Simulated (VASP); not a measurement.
Method: PBE GGA, VASP's PBE PAW potentials (set 64) (plane waves; VASP).

VASP ran on this input.

KPOINTS:
```
Automatic
0
gamma
  10 10 10
0.5 0.5 0.5
```

**POSCAR**
```
CoSi
1.0
  4.3366590000   0.0000000000   0.0000000000
  0.0000000000   4.3366590000   0.0000000000
  0.0000000000   0.0000000000   4.3366590000
Co Si
4 4
Cartesian
  3.7006749477   2.8157189655   1.5379354011
  2.8056492433   1.5559368726   3.7357455090
  1.5489028117   3.7075962554   2.7841350780
  0.6350820273   0.6575502575   0.6201899402
  0.6555467211   1.4520001664   2.8275710545
  1.5003322309   2.8181431579   0.6559673770
  2.8586258696   0.6927726019   1.5174186674
  3.6418264850   3.6469133861   3.6676729727
```

### INCAR
```
SYSTEM=CoSi
PREC=Accurate; ENCUT=300; LREAL=F
LASPH=T
EDIFF=1E-6; NELM=100; ALGO=Normal
LMAXMIX=4
ISMEAR=-1; SIGMA=0.1
GGA=PE
IBRION=2; NSW=50; ISIF=2
EDIFFG=-0.1
LWAVE=F; LCHARG=F
```

POTCAR, in this order: Co Si (PBE.64 set). Program: vasp_std.

Q: What does the run give for the energy per atom (σ→0), band gap (on the k-mesh)?

A: 
The energy per atom (σ→0) comes out as -6.808 eV/atom and the band gap (on the k-mesh) is none (metal, semimetal or under 0.01 eV).

### OSZICAR
```
...
DAV:   2    -0.544937187073E+02   -0.60131E-03   -0.53315E-03 46514   0.112E+00    0.230E-01
DAV:   3    -0.544933138214E+02    0.40489E-03   -0.23971E-03 45416   0.898E-01    0.450E-02
DAV:   4    -0.544932970197E+02    0.16802E-04   -0.12394E-04 37405   0.110E-01    0.267E-02
DAV:   5    -0.544932947873E+02    0.22324E-05   -0.74702E-05 49270   0.122E-01    0.271E-02
DAV:   6    -0.544932957232E+02   -0.93592E-06   -0.97759E-05 48204   0.179E-01    0.289E-02
DAV:   7    -0.544932882112E+02    0.75121E-05   -0.33657E-05 44567   0.103E-01    0.429E-03
DAV:   8    -0.544932882358E+02   -0.24622E-07   -0.15516E-06 21044   0.137E-02
   5 F= -.54493288E+02 E0= -.54460320E+02  d E =-.870221E-02
```

The structure comes from a computed database's CoSi entry; how it stands against other phases isn't given here. In the starting cell atoms are displaced from their ideal sites. This run relaxes the ions in a fixed, compressed cell: the computed pressure is still about 16 GPa at the end, so the energy isn't that of CoSi at its equilibrium volume. The run is one of a series of settings (EDIFFG = -0.1, IBRION = 2, NSW = 50 against the base run), some of them coarse on purpose. The run is not spin-polarised, so no magnetic state was tried.
